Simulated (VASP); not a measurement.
Computed with PBE GGA, VASP's PBE PAW potentials (set 64) (plane waves; VASP).

Input for VASP

### INCAR
```
! general
SYSTEM  = SnSe
PREC    = Accurate
ENCUT   = 400
LREAL   = .FALSE.
LASPH   = .TRUE.
ICHARG  = 11

! electronic loop
EDIFF   = 1E-7
NELM    = 100
ALGO    = Normal
LMAXMIX = 4

! smearing
ISMEAR  = 0
SIGMA   = 0.05

! functional
GGA     = PE

! output
LWAVE   = .FALSE.
LCHARG  = .FALSE.
LORBIT  = 11
```

POSCAR:
```
SnSe
1
    0.0000000000     3.0294735966     3.0294735966
    3.0294735966     0.0000000000     3.0294735966
    3.0294735966     3.0294735966    -0.0000000000
Sn Se
1 1
Direct
  0.0000000000   0.0000000000   1.0000000000
  0.5000000000   0.5000000000   0.5000000000
```

**KPOINTS**
```
k-points along high-symmetry lines
15
Line-mode
Reciprocal
  0.000000   0.000000   0.000000 ! GAMMA
  0.500000   0.000000   0.500000 ! X

  0.500000   0.000000   0.500000 ! X
  0.625000   0.250000   0.625000 ! U

  0.375000   0.375000   0.750000 ! K
  0.000000   0.000000   0.000000 ! GAMMA

  0.000000   0.000000   0.000000 ! GAMMA
  0.500000   0.500000   0.500000 ! L

  0.500000   0.500000   0.500000 ! L
  0.500000   0.250000   0.750000 ! W

  0.500000   0.250000   0.750000 ! W
  0.500000   0.000000   0.500000 ! X
```

POTCAR, in this order: Sn_d Se (PBE.64 set). Program: vasp_std. Read from the step before: CHGCAR.

Output of the run:

OSZICAR:
```
       N       E                     dE             d eps       ncg     rms          rms(c)
DAV:   1     0.119427776420E+03    0.11943E+03   -0.88315E+03  2574   0.148E+03
DAV:   2     0.205052169834E+01   -0.11738E+03   -0.11498E+03  2814   0.349E+02
DAV:   3    -0.849085704133E+01   -0.10541E+02   -0.10345E+02  3246   0.981E+01
DAV:   4    -0.874234806187E+01   -0.25149E+00   -0.25143E+00  2790   0.166E+01
DAV:   5    -0.875018833334E+01   -0.78403E-02   -0.78400E-02  3502   0.285E+00
DAV:   6    -0.875051419747E+01   -0.32586E-03   -0.32586E-03  3276   0.457E-01
DAV:   7    -0.875051868006E+01   -0.44826E-05   -0.44824E-05  3576   0.505E-02
DAV:   8    -0.875051874449E+01   -0.64432E-07   -0.64280E-07  3042   0.622E-03
   1 F= -.87505187E+01 E0= -.87505085E+01  d E =-.205603E-04
```

### OUTCAR
```
 val. band max:        5.4642303260   @ k =   0.5000   0.4821   0.5179

 cond. band min:       5.6491655789   @ k =   0.5000   0.4643   0.5357



 k-point     1 :       0.0000    0.0000    0.0000
  band No.  band energies     occupation
      1     -16.2342      2.00000
      2     -16.2342      2.00000
      3     -16.2342      2.00000
      4     -16.2311      2.00000
      5     -16.2311      2.00000
      6      -8.3571      2.00000
      7       0.2499      2.00000
      8       3.2451      2.00000
      9       3.2451      2.00000
     10       3.2451      2.00000
     11       9.6204      0.00000
     12       9.6204      0.00000
     13       9.6204      0.00000
     14      11.2663      0.00000

 k-point     2 :       0.0357    0.0000    0.0357
  band No.  band energies     occupation
      1     -16.2343      2.00000
      2     -16.2340      2.00000
      3     -16.2340      2.00000
      4     -16.2313      2.00000
      5     -16.2311      2.00000
      6      -8.3454      2.00000
      7       0.1829      2.00000
      8       3.2231      2.00000
      9       3.2231      2.00000
     10       3.3472      2.00000
     11       9.3577      0.00000
     12       9.6001      0.00000
     13       9.6001      0.00000
     14      11.1650      0.00000

 k-point     3 :       0.0714    0.0000    0.0714
  band No.  band energies     occupation
      1     -16.2345      2.00000
      2     -16.2335      2.00000
      3     -16.2335      2.00000
      4     -16.2320      2.00000
      5     -16.2308      2.00000
      6      -8.3106      2.00000
      7       0.0085      2.00000
      8       3.1593      2.00000
      9       3.1593      2.00000
     10       3.6218      2.00000
     11       8.7360      0.00000
     12       9.5581      0.00000
     13       9.5581      0.00000
     14      10.9083      0.00000

 k-point     4 :       0.1071    0.0000    0.1071
  band No.  band energies     occupation
      1     -16.2349      2.00000
...
```

The density is held fixed in this step, so its total energy and stress have no physical meaning. Unless said otherwise, spin-orbit coupling is left out, though it shifts the bands of the heavy elements here.

The structure was generated: SnSe was put into the rock salt type (Fm-3m), which need not be its known phase. It was relaxed first, which changed the volume by +27 %.
